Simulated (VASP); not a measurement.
A cell of LiH (rock salt) near equilibrium:

```yaml
crystal:
  lattice:
    - [0.00000, 1.98793, 1.98793]
    - [1.98793, 0.00000, 1.98793]
    - [1.98793, 1.98793, 0.00000]
  atoms:
    - { symbol: Li, position: [0.00000, 0.00000, 0.00000] }
    - { symbol: H, position: [0.50000, 0.50000, 0.50000] }
```

Method: PBEsol GGA, VASP's PBE PAW potentials (set 64) (plane waves; VASP).

```json
[
 {"run": "as it is", "ΔE (meV/atom)": "0.0", "σxx": "-0.03", "σyy": "-0.03", "σzz": "-0.03", "largest shear component, with its sign (GPa)": "0.00", "gap (eV)": "2.73"},
 {"run": "after one change", "ΔE (meV/atom)": "1.4", "σxx": "-1.58", "σyy": "-1.58", "σzz": "-1.58", "largest shear component, with its sign (GPa)": "0.00", "gap (eV)": "2.76"}
]
```
Stress is in GPa, positive when the cell is compressed; gaps are those on the k-mesh, and 0.00 means metallic.

Q: What was changed between the two runs?
(A) isotropic strain of +1.5 %
(B) shear strain γ_yz = -3.0 %
(C) isotropic strain of -4.0 %
(D) biaxial strain of +1.5 % in the xz plane

A: A, isotropic strain of +1.5 %

The compound is LiH in the rock salt structure.
